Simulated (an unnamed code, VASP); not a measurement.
# Cross-check of SiTe2 between VASP and the unnamed code, part 2 of 2

Aim: how closely do two programs agree when they are given the same cell, functional and k mesh? The cell is taken from a series of runs on this material, whose earlier steps may have relaxed, scaled, displaced or heated it; both programs get it as it stands.

VASP 6.6.1 and the unnamed code.

So far: Set-up; VASP: zone-centre phonons, PBEsol.

## 3. The unnamed code: zone-centre phonons, PBEsol

Level of this step: the unnamed code beside VASP: Kohn-Sham DFT, plane waves, PBEsol (unnamed code).

The unnamed code runs on its PAW soft_1 files.

The same cell, functional, mesh and smearing now go to the unnamed code, which takes its cutoff from its data sets.

input.yaml reads:

```yaml
crystal:
  lattice:
    - [3.7396058904, 0.0, 0.0]
    - [-1.8698029452, 3.3357515123, 0.0]
    - [0.0, 0.0, 30.424]
  atoms:
    - { symbol: Si, position: [0.0, 0.0, 0.328687878] }
    - { symbol: Te, position: [0.3316025228, 0.6632050456, 0.3813536499] }
    - { symbol: Te, position: [0.6683974772, 0.3367949544, 0.2760221061] }
  periodic: [true, true, false]
kpoints:
  mp_grid: { grid: [15, 15, 1] }
hamiltonian:
  xc: pbesol
  pseudopotentials: { kind: paw, paw: { folder: soft_1 }, xc_functional: pbe }
scf:
  occupations: { method: methfessel_paxton, width: 0.2 }
output:
  eigenvalues: true
phonons:
  method: dfpt
```

Command:

```sh
> dft run input.yaml --threads 8 --pin off --max-ram 16384MiB --backend cpu --events-out ev --progress --plain --runs-dir out
```

Numbers of over 12 decimals in the logs are rounded to 6 here.

Log:

```text
Warning: crystal.symmetry: narrowed to the stabiliser of the run's FFT grids — unitary ops 4 → 2. A phonons.method: dfpt run fills in the rows of the dynamical matrix that it does not solve by its symmetry operations, which is exact only for operations that map its FFT grids onto themselves: filled in by any other, the frequencies could depend on the order in which like atoms are typed, or, by more than the grids' own error, on where the crystal sits among the grids' points. Excluded: 2 operations. The run can therefore solve more perturbations, solve them on more k-points, or both, and cost more. [rest of the remark cut]
Engine: dft, aarch64-unknown-linux-gnu
Pseudopotentials: kind: paw
Pseudopotential: Si, paw, valence charge 4, recommended cutoff 420 eV (normal), soft_1/Si.paw
Pseudopotential: Te, paw, valence charge 16, recommended cutoff 420 eV (normal), soft_1/Te.paw
Functional definition: PBEsol
  exchange = pbesol_x
  correlation = pbesol_c
Crystal: 3 atoms, lattice volume = 379.521 Å³
Basis set: ecut = 420 eV, 7433 PW (Γ), exchange–correlation on 54×54×432 points (8 copies of the dense FFT grid, shifted against one another)
Bands: 22, of which v1, the nominal top of the filled ones, is band 18 counted from 1 (17 counted from 0)
Symmetry: 4 space group operations
k-points: 64 of 225 (irreducible under 2 space group operations, time reversal used)
Non-local potential: Si, projectors of the file, l = 0: 2, l = 1: 2, l = 2: 1
Non-local potential: Te, projectors of the file, l = 0: 2, l = 1: 2, l = 2: 2, l = 3: 1
PAW form: soft (Blöchl's): semilocal exchange-correlation on the pseudo side does not see the compensation charge
PAW frozen core: Si, regenerated for the run's functional, and the local potential with it (the file was generated under x = pbe(κ = 0.804, μ = 0.219515), c = pbe(β = 0.066725))
PAW frozen core: Te, regenerated for the run's functional, and the local potential with it (the file was generated under x = pbe(κ = 0.804, μ = 0.219515), c = pbe(β = 0.066725))
PAW one-centre angular grid: Si, 110 points (default); XC on 64 Gauss nodes
PAW one-centre angular grid: Te, 590 points (default); XC on 64 Gauss nodes
Initial density: superposition of atomic densities (neutral atoms: chi_scale 0, normalization atom)
Initial wavefunctions: pseudopotential atomic-orbital guess
Functional: x = pbesol(κ = 0.804, μ = 0.123457), c = pbesol(β = 0.046)
iter 1 solved again at ethr=1.40e-3 eV; its pass at ethr=3.10e-3 eV (dr2=5.03e-1 eV) is discarded
SCF iter   1: F=—  HF=-14424.655975 eV  |F-HF|=—  |Δ(HF+E_count)|=         —  Δρ=9.60e-3  dr2=5.13e-1  ethr=1.40e-3  ⟨swp⟩=1.7  Hψ=14033  notcnv=0
preconditioner: auto → LDOS  [metal: Δε(μ)=0.095 eV  Ē_g=8.484 eV  σ=0.200 eV  W_gap=0.38  n_scr=16 (ndim 8)  ℏωp=7.6 eV  f_vac=0.748  D(μ)=1.39/eV (n_scr^D=6)  β→1.0]
SCF iter   2: F=—  HF=-14424.585401 eV  |F-HF|=—  |Δ(HF+E_count)|=   7.06e-2  S|Δr|=    0.00e0  Δρ=3.52e-3  dr2=1.81e-1  ethr=1.40e-3  ⟨swp⟩=5.0  Hψ=3705  notcnv=0
SCF iter   3: F=—  HF=-14424.555766 eV  |F-HF|=—  |Δ(HF+E_count)|=   2.96e-2  S|Δr|=    0.00e0  Δρ=1.67e-3  dr2=2.61e-2  ethr=5.02e-4  ⟨swp⟩=3.7  Hψ=3966  notcnv=0
SCF iter   4: F=—  HF=-14424.550092 eV  |F-HF|=—  |Δ(HF+E_count)|=   5.67e-3  S|Δr|=    0.00e0  Δρ=2.93e-4  dr2=1.00e-3  ethr=7.25e-5  ⟨swp⟩=3.7  Hψ=3076  notcnv=0
SCF iter   5: F=—  HF=-14424.549930 eV  |F-HF|=—  |Δ(HF+E_count)|=   1.63e-4  S|Δr|=    0.00e0  Δρ=7.17e-5  dr2=3.64e-5  ethr=2.78e-6  ⟨swp⟩=3.9  Hψ=3125  notcnv=0
SCF iter   6: F=—  HF=-14424.549922 eV  |F-HF|=—  |Δ(HF+E_count)|=   7.31e-6  S|Δr|=    0.00e0  Δρ=1.27e-5  dr2=6.18e-7  ethr=1.01e-7  ⟨swp⟩=3.9  Hψ=3587  notcnv=0
SCF iter   7: F=—  HF=-14424.549966 eV  |F-HF|=—  |Δ(HF+E_count)|=   4.32e-5  S|Δr|=    0.00e0  Δρ=3.50e-6  dr2=4.82e-8  ethr=1.72e-9  ⟨swp⟩=3.1  Hψ=2982  notcnv=0
SCF iter   8: F=—  HF=-14424.549966 eV  |F-HF|=—  |Δ(HF+E_count)|=   5.09e-8  S|Δr|=    0.00e0  Δρ=8.83e-7  dr2=3.40e-9  ethr=1.34e-10  ⟨swp⟩=3.0  Hψ=3162  notcnv=0
SCF iter   9: F=—  HF=-14424.549966 eV  |F-HF|=—  |Δ(HF+E_count)|=   1.14e-8  S|Δr|=    0.00e0  Δρ=1.96e-7  dr2=1.15e-10  ethr=9.45e-12  ⟨swp⟩=3.4  Hψ=3324  notcnv=0
SCF iter  10: F=-14424.549966 eV  HF=-14424.549966 eV  |F-HF|=5.38e-10  |Δ(HF+E_count)|=   2.07e-9  S|Δr|=    0.00e0  Δρ=4.82e-8  dr2=8.41e-12  ethr=1.00e-12  ⟨swp⟩=16.5  Hψ=12076  notcnv=0
SCF 1 converged in 10 iterations: F = -14424.549966 eV  dr2 = 8.41e-12
  greatest PAW one-centre occupation: 0.998 electrons in one spin orbital (limit 2), on the Te atom at site 2 (counted from 0), in its partial waves of l = 2
DFPT response loops at Γ: preconditioner auto → none (partly filled bands, converged f_vac=0.752); β = 0.50; Broyden in place of MSR1
SCF converged after 10 iterations
Stability not checked: this state was not tested for a lower state beside it, because cold or Methfessel-Paxton smearing, or corrected tetrahedra, fill the levels in a way that the test cannot read (fill_not_monotonic; see scf.lower_state_search)
Free energy (F): -14424.549966 eV
Harris-Foulkes:  -14424.549966 eV  (|F-HF|=5.38e-10)
Internal energy: -14424.551056 eV  (E = F + TS)
E sigma→0 (E₀):  -14424.550238 eV
Entropy (-TS):   0.001091 eV (0.364 meV/atom)
Fermi energy:    -4.997112 eV
--- Per-component energies (eV) ---
  E_band       = -992.374388
  E_kinetic    = 386.226509
  E_local      = -57524.261261  (includes V_loc(G=0)·N_el)
  E_nonlocal   = 157.825361
  E_hartree    = 28516.456903
  E_xc         = -298.926578
  E_vxc        = -251.550324  (∫ρ·V_xc dr)
  E_paw        = -9684.285317  (= ΣΔE_a)
  E_vpaw       = -793.528565  (= ΣTr[D̂ρ^β])
  E_aug_tail   = 0.000212  (compensation charges beyond the density's cutoff)
  E_ewald      = 24021.631932
  E_core_change = 0.781183  (= ΣΔE_core)
  E_smearing   = 0.001091  (= −TS)
  E_closure    = 0.000000  (closes the sum)
  Σ components = -14424.549966   (vs F -14424.549966, Δ=0.00e0)
--- Band table (eV; the first three rows and the last of 64) ---
  k-point 0: bands = [... 14 lower, -5.6914, -5.4494, -5.1067, -4.8830, -3.6533, -2.0995, -1.6620, -1.5916]
  k-point 1: bands = [... 14 lower, -6.3684, -5.7026, -5.3255, -4.7436, -3.2459, -1.9372 (-1.9372°), -1.6054, -1.5248]
  k-point 2: bands = [... 14 lower, -6.6688, -6.1358, -6.0154, -4.6448, -3.0032, -1.9163, -1.3068, -0.8840]
  k-point 63: bands = [... 14 lower, -8.8385, -7.8959, -6.9099, -5.7644, -3.8511, -1.9078, -0.6040, -0.0581]
  ° read free of the cell's end (the report's vacuum.weakly_bound_levels)
--- Phonons (Γ-DFPT): 9 representative perturbations + reference, on 64 of 225 k-points (Σ response iterations 33) ---
  ASR residual: 3.574e-5 → 0.000e0 eV/Å²; symmetrization residual: 1.168e-5 eV/Å²
  The last average, over the group as it would stand without the narrowing to the FFT grids, took up to 8.979e-7 eV/Å² of the zone centre's force constants
  ASR residual per site (eV/Å²): 3.57e-5 3.04e-5 2.92e-5
  Γ frequencies (cm⁻¹): 0.00 0.00 0.00 76.73 82.69 145.60 195.94 208.98 305.14
  non-analytic LO–TO correction: not included (Born effective charges unavailable; polar crystals: no LO–TO splitting at Γ)
```

It took 62 s on 8 threads of Arm Neoverse V2, shared host; peak memory 2.1 GiB.

In the SCF lines HF is the Harris–Foulkes energy and dr2 the Hartree energy of the density residual, in eV; the loop may stop once dr2 is under the threshold and the program's other checks hold. Hψ counts applications of the Hamiltonian.

## 4. Side by side

Known differences besides the potentials themselves: the unnamed code cuts the interaction across the vacuum, VASP repeats the sheet without a dipole correction; the data sets hold 36 valence electrons in the unnamed code (on its PAW soft_1 files) and 16 in VASP; the cutoff is 420 eV in the unnamed code and 500 eV in VASP; the unnamed code makes its cores anew for this functional, VASP keeps those of its PBE data sets. Total energies have different zeros and are not compared.

Compared:

```
             quantity  unnamed  VASP  difference
optical mode 1 (cm⁻¹)    76.7   77.7     -1.28 %
optical mode 2 (cm⁻¹)    82.7   83.6     -1.09 %
optical mode 3 (cm⁻¹)   145.6  146.3     -0.50 %
optical mode 4 (cm⁻¹)   195.9  199.3     -1.68 %
optical mode 5 (cm⁻¹)   209.0  212.1     -1.49 %
optical mode 6 (cm⁻¹)   305.1  307.4     -0.75 %
```

Modes are paired by rising frequency, not by their patterns, so a pair may set unlike modes beside each other; they are those without the splitting of longitudinal modes. Where the cell holds vacuum, a pressure given here is an average over it and none of the material.

## 5. Outcome

| Item | Value |
| --- | --- |
| r.m.s. difference of the optical zone-centre modes, each program's sorted by frequency (zone-centre phonons, PBEsol) | 2.2 cm⁻¹ |
| difference in optical mode 4 (zone-centre phonons, PBEsol) | -1.7 % |

In words: The r.m.s. difference of the optical zone-centre modes, each program's sorted by frequency is 2.2 cm⁻¹ (zone-centre phonons, PBEsol). The data sets hold unlike numbers of valence electrons (36 in the unnamed code and 16 in VASP), so part of the differences may come from the potentials. Among the rows given in per cent, the largest difference of the zone-centre phonons, PBEsol pair is in optical mode 4, -1.7 %. Such differences can come from data sets, numerical settings and the points named under the comparisons, not from the functional's error against experiment.

[Lines on the potential files, build, host, timing and source positions are cut from VASP's logs without a mark.]

[Logs are printed without paths, hosts, clocks, repeated set-up lines and the standing remarks that a program may print on its own settings, such as how far it seeks lower states.]

[Hosts, paths, dates, database ids (printed as entryN), source tags and the programs' standing remarks are cut or masked in the printed files.]

[VASP runs that did not converge can be left out without a line of their own.]
